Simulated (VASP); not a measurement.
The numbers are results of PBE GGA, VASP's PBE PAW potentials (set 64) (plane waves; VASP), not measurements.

Input for VASP

INCAR:
```
ALGO=Normal
EDIFF=1E-6
ENCUT=520
GGA=PE
ISIF=2
ISMEAR=0
LASPH=.False.
LCHARG=.False.
LMAXMIX=4
LREAL=.False.
LWAVE=.False.
NELM=100
PREC=Accurate
SIGMA=0.05
SYSTEM=SnO
```

File KPOINTS:
```
Automatic mesh
0
Gamma
5 6 4
0 0 0
```

File POSCAR:
```
SnO
1
    3.7704460000     0.0000000000     0.0000000000
    0.0000000000     3.6933120000     0.0000000000
    0.0000000000     0.0000000000     4.7863180000
Sn O
2 2
Direct
  0.5000000000   0.0000000000   0.7620000000
  0.0000000000   0.5000000000   0.2380000000
  0.5000000000   0.5000000000   0.0000000000
  0.0231160000   0.0000000000   0.0000000000
```

POTCAR, in this order: Sn_d O (PBE.64 set). Program: vasp_std.

### Question
What does the run give for the energy per atom (σ→0), pressure, largest force?

### Answer

```json
{
  "energy per atom (σ→0)": "-5.617 eV/atom",
  "pressure": "10.67 GPa",
  "largest_force": "1.303 eV/Å"
}
```

**OSZICAR**
```
...
DAV:   9    -0.224671516061E+02    0.22837E-01   -0.18375E-01  3272   0.468E+00    0.238E-01
DAV:  10    -0.224688462547E+02   -0.16946E-02   -0.16759E-02  2992   0.123E+00    0.152E-01
DAV:  11    -0.224684269387E+02    0.41932E-03   -0.39848E-03  3392   0.694E-01    0.310E-02
DAV:  12    -0.224684997944E+02   -0.72856E-04   -0.58171E-04  2320   0.153E-01    0.480E-02
DAV:  13    -0.224684691747E+02    0.30620E-04   -0.16589E-04  3056   0.161E-01    0.563E-03
DAV:  14    -0.224684709080E+02   -0.17334E-05   -0.15875E-05  3008   0.377E-02    0.496E-03
DAV:  15    -0.224684705164E+02    0.39165E-06   -0.21672E-06  1936   0.131E-02
   1 F= -.22468471E+02 E0= -.22468470E+02  d E =-.470353E-06
```

The compound is SnO in a distorted litharge structure: a and b differ, and one O atom is shifted along a, which lowers the symmetry from tetragonal P4/nmm to Pm. Neither the cell nor the atoms were relaxed, so the force and pressure are those of this distorted geometry, not of equilibrium SnO. The run is one of a series of settings (LASPH = .FALSE. against the base run), some of them coarse on purpose.
